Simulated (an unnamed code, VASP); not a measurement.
# Cross-check of FeRu35 between VASP and the unnamed code

One calculation is typed for both programs; each brings its own data sets and cutoff. How far apart do they land? The structure shown is the end of the VASP relaxation below.

Calculated with the unnamed code; plane waves, with VASP 6.6.1 beside it; single point at PBEsol.

## Step 1: The starting structure

The cell holds 36 atoms: 1 Fe and 35 Ru. Its edges and angles: a = 8.058 Å, b = 8.058 Å, c = 8.466 Å, α = 90.0°, β = 90.0°, γ = 120.0°. It derives from Ru. Nearest the centre at fractional (0.000, 0.000, 0.000): Fe1 at 0.00 Å, Ru36 at 2.60 Å, Ru19 at 2.60 Å, Ru24 at 2.60 Å, Ru23 at 2.60 Å, Ru35 at 2.60 Å, Ru20 at 2.60 Å, Ru9 at 2.67 Å.

## Step 2: VASP: relaxation, PBEsol

This run makes the geometry at which the two programs are then compared.

Lines of VASP's logs that name or quote its potential files are left out.

The input, INCAR:

```
SYSTEM = FeRu35
PREC = Normal
ENCUT = 300
EDIFF = 1E-05
NELM = 120
ISMEAR = 1
SIGMA = 0.2
LREAL = Auto
ALGO = Fast
GGA = PS
NBANDS = 176
ISPIN = 2
MAGMOM = 0.6 0 0 0 0 0 0 0 0 0 0 0 0 0 0 0 0 0 0 0.6 0 0 0 0 0 0 0 0 0 0 0 0 0 0 0.6 0.6
LASPH = .TRUE.
LMAXMIX = 4
LORBIT = 11
LWAVE = .FALSE.
LCHARG = .TRUE.
KPAR = 4
NCORE = 2
IBRION = 2
NSW = 50
ISIF = 2
EDIFFG = -0.03
POTIM = 0.4
MAXMIX = 40
ISYM = 2
```

The input, POSCAR:

```
FeRu35
1.0
    8.0578742847      0.0000000000      0.0000000000
   -4.0289371425      6.9783238311      0.0000000000
    0.0000000000      0.0000000000      8.4663850394
Fe Ru
1 35
Direct
    0.0000000000      0.0000000000      0.0000000000
    0.0000000000      0.0000000000      0.5000000000
    0.0000000000      0.3333333300      0.0000000000
    0.0000000000      0.3333333300      0.5000000000
    0.0000000000      0.6666666700      0.0000000000
    0.0000000000      0.6666666700      0.5000000000
    0.3333333300      0.0000000000      0.0000000000
    0.3333333300      0.0000000000      0.5000000000
    0.3333333300      0.3333333300      0.0000000000
    0.3333333300      0.3333333300      0.5000000000
    0.3333333300      0.6666666700      0.0000000000
    0.3333333300      0.6666666700      0.5000000000
    0.6666666700      0.0000000000      0.0000000000
    0.6666666700      0.0000000000      0.5000000000
    0.6666666700      0.3333333300      0.0000000000
    0.6666666700      0.3333333300      0.5000000000
    0.6666666700      0.6666666700      0.0000000000
    0.6666666700      0.6666666700      0.5000000000
    0.1111111100      0.2222222200      0.2500000000
    0.1111111100      0.2222222200      0.7500000000
    0.1111111100      0.5555555600      0.2500000000
    0.1111111100      0.5555555600      0.7500000000
    0.1111111100      0.8888888900      0.2500000000
    0.1111111100      0.8888888900      0.7500000000
    0.4444444400      0.2222222200      0.2500000000
    0.4444444400      0.2222222200      0.7500000000
    0.4444444400      0.5555555600      0.2500000000
    0.4444444400      0.5555555600      0.7500000000
    0.4444444400      0.8888888900      0.2500000000
    0.4444444400      0.8888888900      0.7500000000
    0.7777777800      0.2222222200      0.2500000000
    0.7777777800      0.2222222200      0.7500000000
    0.7777777800      0.5555555600      0.2500000000
    0.7777777800      0.5555555600      0.7500000000
    0.7777777800      0.8888888900      0.2500000000
    0.7777777800      0.8888888900      0.7500000000
```

The input, KPOINTS:

```
Automatic mesh
0
Gamma
5 5 4
0 0 0
```

The projector-augmented-wave data sets are Fe and Ru (PBE family, release 64).

Command:

```console
> mpirun -np 8 vasp_std
```

Numbers of over 12 decimals in the logs are rounded to 6 here.

The program printed:

```text
[banner, memory and clock lines left out]
running    8 mpi-ranks, on    1 nodes
[...]
|                                                                             |
|               ----> ADVICE to this user running VASP <----                  |
|                                                                             |
|     You enforced a specific xc type in the INCAR file but a different       |
|     [... a line on the potential file left out ...]
|     I HOPE YOU KNOW WHAT YOU ARE DOING!                                     |
|                                                                             |

 LDA part: xc-table for (Slater+PW92), standard interpolation
 POSCAR, INCAR and KPOINTS ok, starting setup
[...]
entering main loop
       N       E                     dE             d eps       ncg     rms          rms(c)
DAV:   1     0.132061483985E+04    0.13206E+04   -0.93440E+04 36392   0.102E+03
DAV:   2    -0.254383687516E+03   -0.15750E+04   -0.14779E+04 36664   0.276E+02
DAV:   3    -0.388121825639E+03   -0.13374E+03   -0.12459E+03 53592   0.701E+01
DAV:   4    -0.396027085100E+03   -0.79053E+01   -0.76599E+01 49616   0.181E+01
[...]
RMM:  29    -0.365928842083E+03    0.26290E-03   -0.35128E-03 58609   0.105E-01    0.536E-02
RMM:  30    -0.365928844616E+03   -0.25323E-05   -0.14931E-03 52788   0.622E-02    0.755E-02
RMM:  31    -0.365928846264E+03   -0.16482E-05   -0.62183E-05 27516   0.128E-02
   1 F= -.36592885E+03 E0= -.36593203E+03  d E =-.365929E+03  mag=     0.0060
[... from here on, the cycles between the ionic steps are left out ...]
   2 F= -.36596760E+03 E0= -.36597127E+03  d E =-.387507E-01  mag=     0.0085
   3 F= -.36596956E+03 E0= -.36597334E+03  d E =-.407162E-01  mag=    -0.0213
   4 F= -.36596985E+03 E0= -.36597361E+03  d E =-.410057E-01  mag=    -0.0155
   5 F= -.36596984E+03 E0= -.36597361E+03  d E =-.409981E-01  mag=    -0.0083
   6 F= -.36597102E+03 E0= -.36597479E+03  d E =-.117740E-02  mag=    -0.0138
   7 F= -.36597113E+03 E0= -.36597489E+03  d E =-.128466E-02  mag=     0.0005
   8 F= -.36597136E+03 E0= -.36597510E+03  d E =-.227987E-03  mag=     0.0140
   9 F= -.36597140E+03 E0= -.36597516E+03  d E =-.271908E-03  mag=    -0.0020
[...]
reached required accuracy - stopping structural energy minimisation
```

Hardware: 8 MPI ranks of Intel Xeon 6975P-C (Granite Rapids), shared host.

OUTCAR, selected parts (step 2):

```text
  Total      -10.4479374    -10.4452856     -4.5586855      0.0023042     -0.0000158      0.0000134
  in kB      -35.1618344    -35.1529096    -15.3419511      0.0077546     -0.0000531      0.0000450
  external PRESSURE =     -28.5522317 kB  Pullay stress =       0.0000000 kB

 POSITION                                       TOTAL-FORCE (eV/Angst)
 -----------------------------------------------------------------------------------
     -0.00000      0.00000      0.00000         0.000002     -0.000031      0.000001
      0.00000      0.00000      4.23319         0.000006     -0.000013     -0.000006
      6.72153      2.31320      0.00000        -0.002082      0.009606      0.000001
     -1.33888      2.32429      4.23319         0.003021      0.007741      0.000001
      5.36406      4.66442      0.00000         0.007282     -0.006590     -0.000004
     -2.68549      4.65668      4.23319         0.008204     -0.001248      0.000006
      2.67146      0.00071      0.00000         0.009357     -0.003035      0.000002
     -1.34661      6.97568      4.23319         0.005181     -0.006490      0.000000
      1.33634      2.31320      8.46638         0.002068      0.009633      0.000003
      1.33888      2.32429      4.23319        -0.003022      0.007734     -0.000008
     -0.00000      4.65222      0.00000         0.000017     -0.000001     -0.000004
     -0.00000      4.65222      4.23319         0.000014     -0.000011      0.000005
      5.38641      0.00071      0.00000        -0.009345     -0.003016     -0.000007
      1.34661      6.97569      4.23319        -0.005186     -0.006486      0.000004
[...]
-----------------------------------------------------------------------------------
    total drift:                                0.000004     -0.000011     -0.000004

  FREE ENERGIE OF THE ION-ELECTRON SYSTEM (eV)
  ---------------------------------------------------
  free  energy   TOTEN  =      -365.9714008827 eV

  energy  without entropy=     -365.9826778609  energy(sigma->0) =     -365.97515988

 reached required accuracy - stopping structural energy minimisation

 magnetization (x)
# of ion       s       p       d       tot
------------------------------------------
    1       -0.000  -0.000  -0.014  -0.015
    2       -0.000   0.000  -0.001  -0.001
    3        0.000   0.000   0.000   0.000
    4        0.000  -0.000   0.000   0.000
    5        0.000   0.000   0.000   0.000
    6        0.000  -0.000   0.000   0.000
    7        0.000   0.000   0.000   0.000
    8        0.000  -0.000   0.000   0.000
    9        0.000   0.000   0.000   0.000
   10        0.000  -0.000   0.000   0.000
   11        0.000   0.000   0.000   0.000
   12        0.000  -0.000   0.000   0.000
   13        0.000   0.000   0.000   0.000
[...]
--------------------------------------------------
tot          0.000   0.001  -0.010  -0.009

[... 1 further part left out ...]
```

The moments of the start collapse, so the state is non-magnetic; other starts or orders were not tried. The PAW data sets were made with PBE, which is usual practice but a small mismatch for other functionals.

(Part 1 of 2 ends here.)

[Lines on the potential files, build, host, timing and source positions are cut from VASP's logs without a mark.]

[Logs are printed without paths, hosts, clocks, repeated set-up lines and the standing remarks that a program may print on its own settings, such as how far it seeks lower states.]

[Hosts, paths, dates, database ids (printed as entryN), source tags and the programs' standing remarks are cut or masked in the printed files.]
